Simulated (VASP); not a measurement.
# B2Pt3 (P-62m) in VASP: single point with PBE

Aim: the single point of B2Pt3 with PBE.

Everything below comes from runs of VASP 6.6.1. Logs are shortened: lines on timing, memory, paths and dates and some standing lists are left out, and cuts for length are marked.

## 1. The cell of the first run

The structure is hexagonal, space group P-62m (No. 189). The conventional cell has a = 5.646 Å, b = 5.646 Å, c = 2.697 Å, α = 90.00°, β = 90.00°, γ = 120.00°. Within 2.7 Å of B (site symmetry -6) lie 3 Pt at 2.00 Å and 2 B at 2.70 Å. Pt (site symmetry m2m) has 2 B at 2.00 Å and 2 Pt at 2.70 Å within 2.7 Å.

The cell was generated, and may not be a known phase.

## 2. Single point, PBE

File INCAR:

```
ALGO = Normal
EDIFF = 1E-6
ENCUT = 500
GGA = PE
GGA_COMPAT = False
ISIF = 2
ISMEAR = 0
LASPH = True
LCHARG = False
LREAL = False
LWAVE = False
NBANDS = 26
NELM = 120
PREC = Accurate
SIGMA = 0.2
```

File KPOINTS:

```
k-points
0
Gamma
  4 4 4
```

File POSCAR:

```
B2Pt3
1.0
    5.6456532149     -0.0000000037      0.0000000000
   -2.8228266043      4.8892791069      0.0000000000
    0.0000000000      0.0000000000      2.6971787552
B Pt
2 3
Direct
    0.3333333333      0.6666666667      0.0000000000
    0.6666666667      0.3333333333      0.0000000000
    0.7047097722      0.0000000000      0.0000000000
    0.0000000000      0.7047097722      0.0000000000
    0.2952902278      0.2952902278      0.0000000000
```

Potentials or basis: VASP PAW PBE potentials, release 64 (B, Pt).

On the command line:

```
cat potpaw_PBE.64/B/POTCAR potpaw_PBE.64/Pt/POTCAR > POTCAR
mpirun -np 1 vasp_std > vasp.out
```

OUTCAR:

```text
EDIFF = 1E-6
   ENCUT = 500
   GGA = PE
   ISIF = 2
   ISMEAR = 0
   LASPH = True
   LREAL = False
   NELM = 120
   PREC = Accurate

 ion  position               nearest neighbor table
   1  0.333  0.667  0.000-   4 2.00   3 2.00   5 2.00
   2  0.667  0.333  0.000-   3 2.00   4 2.00   5 2.00
   3  0.705  0.000  0.000-   2 2.00   1 2.00   5 2.89   4 2.89   4 3.46   5 3.46   4 3.46   5 3.46

   4  0.000  0.705  0.000-   1 2.00   2 2.00   5 2.89   3 2.89   5 3.46   3 3.46   3 3.46   5 3.46

   5  0.295  0.295  0.000-   2 2.00   1 2.00   3 2.89   4 2.89   4 3.46   3 3.46   3 3.46   4 3.46

  LATTYP: Found a hexagonal cell.
 ALAT       =     5.6456532149
 C/A-ratio  =     0.4777443198

  Lattice vectors:

 A1 = (   5.6456532149,  -0.0000000037,   0.0000000000)
 A2 = (  -2.8228266043,   4.8892791069,   0.0000000000)
 A3 = (   0.0000000000,   0.0000000000,   2.6971787552)

Analysis of symmetry for initial positions (statically):
=====================================================================
 Subroutine PRICEL returns:
 Original cell was already a primitive cell.

 Routine SETGRP: Setting up the symmetry group for a
 hexagonal supercell.

 Subroutine GETGRP returns: Found 12 space group operations
 (whereof 12 operations were pure point group operations)
 out of a pool of 24 trial point group operations.

The static configuration has the point symmetry D_3h.

Analysis of symmetry for dynamics (positions and initial velocities):
=====================================================================
 Subroutine PRICEL returns:
 Original cell was already a primitive cell.

 Routine SETGRP: Setting up the symmetry group for a
 hexagonal supercell.

 Subroutine GETGRP returns: Found 12 space group operations
 (whereof 12 operations were pure point group operations)
 out of a pool of 24 trial point group operations.

The dynamic configuration has the point symmetry D_3h.

 Subroutine INISYM returns: Found 12 space group operations
 (whereof 12 operations are pure point group operations),
 and found     1 'primitive' translations

----------------------------------------------------------------------------------------

                                     Primitive cell

  volume of cell :      74.4507

[... 80 lines left out ...]
   NELM   =    120;   NELMIN=  2; NELMDL= -5     # of ELM steps
   EDIFF  = 0.1E-05   stopping-criterion for ELM
   LREAL  =      F    real-space projection
   EDIFFG = 0.1E-04   stopping-criterion for IOM
   NSW    =      0    number of steps for IOM
   IBRION =     -1    ionic relax: 0-MD 1-quasi-New 2-CG
   NFREE  =      0    steps in history (QN), initial steepest desc. (CG)
   ISIF   =      2    stress and relaxation
   ISYM   =      2    0-nonsym 1-usesym 2-fastsym
   POTIM  = 0.5000    time-step for ionic-motion
   TEBEG  =    0.0;   TEEND  =   0.0 temperature during run
   PSTRESS=    0.0 pullay stress
   NELECT =      36.0000    total number of electrons
   NUPDOWN=      -1.0000    fix difference up-down
   EMIN   =  10.00;   EMAX   =-10.00  energy-range for DOS
   EFERMI =   0.00;   METHOD = LEGACY
   ISMEAR =     0;   SIGMA  =   0.20  broadening in eV -4-tet -1-fermi 0-gaus
   EFERMI_NEDOS =   21; number of points for ismear=-14 and -15
   IALGO  =     38    algorithm
   IMIX   =      4    mixing-type and parameters
     AMIX     =   0.40;   BMIX     =  1.00
     AMIX_MAG =   1.60;   BMIX_MAG =  1.00
  volume/ion in A,a.u.               =      14.89       100.48
  Fermi-wavevector in a.u.,A,eV,Ry     =   1.284950  2.428203 22.464516  1.651095
  Thomas-Fermi vector in A             =   2.417113
   LORBIT       =      0    0 simple, 1 ext, 2 COOP (PROOUT), +10 PAW based schemes
   GGA     = PE    functional components
   LHFCALC =     F    Hartree Fock is set to
   AEXX    =    0.0000 exact exchange contribution
   IVDW    =     0    specifies the selected vdW correction
   LEPSILON=     F    determine dielectric tensor
   LRPA    =     F    only Hartree local field effects (RPA)
 non-spin polarized calculation
 Gauss-broadening in eV      SIGMA  =   0.20
  energy-cutoff  :      500.00
  volume of cell :       74.45
 maximum number of plane-waves:      1906
 NGX is ok and might be reduce to    42
   NGX = 21   NGY = 21   NGZ =  9

 number of electron      35.9999997 magnetization

 Free energy of the ion-electron system (eV)
  ---------------------------------------------------
  ext. energy  EPLUGINS =         0.00000000
  ---------------------------------------------------
  free energy    TOTEN  =       -31.40981469 eV

  energy without entropy =      -31.36017667  energy(sigma->0) =      -31.38499568

 E-fermi :   7.3294     XC(G=0): -11.6834

 val. band max:        7.3247986483   @ k =   0.5000   0.0000   0.5000
 cond. band min:       7.4795505828   @ k =   0.0000   0.0000   0.0000
 fundamental gap:      0.1547519345
 Fermi energy:         7.3293788893

 k-point     1 :       0.0000    0.0000    0.0000
  band No.  band energies     occupation
      1      -3.2955      2.00000
      2      -0.9794      2.00000
      3       1.4760      2.00000
      4       1.6533      2.00000
      5       1.6533      2.00000
      6       1.9109      2.00000
[... 337 lines left out ...]
     25      12.7839      0.00000
     26      13.2225      0.00000

------------------------ aborting loop because EDIFF is reached ----------------------------------------

  FORCE on cell =-STRESS in cart. coord.  units (eV):
  Direction    XX          YY          ZZ          XY          YZ          ZX
  --------------------------------------------------------------------------------------
  -------------------------------------------------------------------------------------
  Total        0.0733610      0.0733610     -0.4333029     -0.0000000     -0.0000000      0.0000000
  in kB        1.5787275      1.5787275     -9.3246685     -0.0000000     -0.0000000      0.0000000
  external PRESSURE =      -2.0557378 kB  Pullay stress =       0.0000000 kB

 VOLUME and BASIS-vectors are now :
 -----------------------------------------------------------------------------
  energy-cutoff  :      500.00
  volume of cell :       74.45
      direct lattice vectors                 reciprocal lattice vectors
     5.645653215 -0.000000004  0.000000000     0.177127422  0.102264565  0.000000000
    -2.822826604  4.889279107  0.000000000     0.000000000  0.204529130  0.000000000
     0.000000000  0.000000000  2.697178755     0.000000000  0.000000000  0.370757777

 POSITION                                       TOTAL-FORCE (eV/Angst)
 -----------------------------------------------------------------------------------
      0.00000      3.25952      0.00000        -0.000000     -0.000000      0.000000
      2.82283      1.62976      0.00000        -0.000000     -0.000000      0.000000
      3.97855     -0.00000      0.00000         0.047864     -0.000000      0.000000
     -1.98927      3.44552      0.00000        -0.023932      0.041451     -0.000000
      0.83355      1.44376      0.00000        -0.023932     -0.041451      0.000000
 -----------------------------------------------------------------------------------
    total drift:                               -0.000001     -0.000002      0.000000

  FREE ENERGIE OF THE ION-ELECTRON SYSTEM (eV)
  ---------------------------------------------------
  free  energy   TOTEN  =       -31.4098146949 eV

  energy  without entropy=      -31.3601766734  energy(sigma->0) =      -31.38499568
```

OSZICAR:

```text
N       E                     dE             d eps       ncg     rms          rms(c)
DAV:   1     0.175260000424E+03    0.17526E+03   -0.17273E+04   624   0.125E+03
DAV:   2    -0.283586587791E+02   -0.20362E+03   -0.19159E+03   724   0.262E+02
DAV:   3    -0.349967748276E+02   -0.66381E+01   -0.65058E+01   724   0.452E+01
DAV:   4    -0.350683630133E+02   -0.71588E-01   -0.71402E-01   734   0.480E+00
DAV:   5    -0.350692243004E+02   -0.86129E-03   -0.86113E-03   696   0.577E-01    0.211E+01
DAV:   6    -0.318694026756E+02    0.31998E+01   -0.15098E+01   690   0.280E+01    0.597E+00
DAV:   7    -0.314608799226E+02    0.40852E+00   -0.17692E+00   642   0.942E+00    0.421E+00
DAV:   8    -0.314197614109E+02    0.41119E-01   -0.13823E-01   682   0.195E+00    0.121E+00
DAV:   9    -0.314096008703E+02    0.10161E-01   -0.25256E-02   652   0.112E+00    0.197E-01
DAV:  10    -0.314098398937E+02   -0.23902E-03   -0.18699E-03   670   0.246E-01    0.467E-02
DAV:  11    -0.314098190931E+02    0.20801E-04   -0.12167E-04   672   0.749E-02    0.127E-02
DAV:  12    -0.314098147465E+02    0.43466E-05   -0.13120E-05   704   0.251E-02    0.404E-03
DAV:  13    -0.314098146949E+02    0.51637E-07   -0.17121E-06   500   0.677E-03
   1 F= -.31409815E+02 E0= -.31384996E+02  d E =-.496380E-01
```

stdout:

```text
POSCAR found type information on POSCAR B Pt
 POSCAR found :  2 types and       5 ions
 scaLAPACK will be used
 LDA part: xc-table for (Slater+PW92), standard interpolation
 POSCAR, INCAR and KPOINTS ok, starting setup
 FFT: planning ... GRIDC
 FFT: planning ... GRID_SOFT
 FFT: planning ... GRID
 WAVECAR not read
 entering main loop
```

It took 26 s on 1 thread of Intel Xeon (Emerald Rapids), shared host; peak memory 0.18 GiB.

Results:

| Item | Value |
| --- | --- |
| Free energy | -31.4098 eV |
| Pressure | -0.2 GPa |
| Largest force | 0.048 eV/Å |
| Band gap on the k mesh | zero (bands 18 and 19 overlap by 3.00 eV) |

Forces in eV/Å, atoms in the order of the input:
```
B    0.000  0.000  0.000
B    0.000  0.000  0.000
Pt   0.048  0.000  0.000
Pt  -0.024  0.041  0.000
Pt  -0.024 -0.041  0.000
```

Caveat: the k points lie up to 0.58 Å⁻¹ apart, too coarse for converged energies and pressures of a metal; spin-orbit coupling is left out, which moves the levels of the heavy elements.

The gap in the log of VASP goes by the Fermi energy; the results here count the filled bands.